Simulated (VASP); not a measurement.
```
CELL_PARAMETERS angstrom
      0.00000     2.66032     2.67517
      2.67865     0.00000     2.67517
      2.67865     2.66032     0.00000
ATOMIC_POSITIONS crystal
  Cd 0.00000 0.00000 0.00000
  F  0.25000 0.25000 0.25000
  F  0.74567 0.75433 0.75433
```

The base run (VASP): PBE GGA, plane waves, VASP's PBE PAW potentials (set 64). Settings: 520 eV cut-off, 7×7×7 Γ-centred mesh, Gaussian smearing of 0.050 eV, potentials Cd F.

One setting is varied; ΔE counts from the most expensive setting. The base run took about 40 core-seconds. The timings are rough (shared machines, no repeats); factors under 2 mean little.

Pressures at a finite cut-off, here 520 eV, hold a Pulay part, which wasn't tested here.

| setting | cost over the base run | electronic steps | ΔE (meV/atom) | pressure (GPa) |
|---|---|---|---|---|
| KPOINTS 3×3×3 Γ-centred mesh | about 1/7 | 14 | 2.7 | 9.57 |
| KPOINTS 6×6×6 Γ-centred mesh | within a factor of 2 | 14 | 0.0 | 9.54 |
| base run | reference | 14 | 0.0 | 9.54 |
| KPOINTS 8×8×8 Γ-centred mesh | within a factor of 2 | 14 | 0.0 | 9.54 |
| KPOINTS 10×10×10 Γ-centred mesh | within a factor of 2 | 14 | 0.0 | 9.54 |
| KPOINTS 11×11×11 Γ-centred mesh | about 3 times | 14 | 0.0 | 9.54 |
| KPOINTS 12×12×12 Γ-centred mesh | about 4 times | 14 | 0.0 | 9.54 |

Left out are runs that failed, have no time on record or changed the cell.

The compound is CdF2 in the fluorite structure. The cell was not relaxed at this level, it is distorted from the ideal structure.
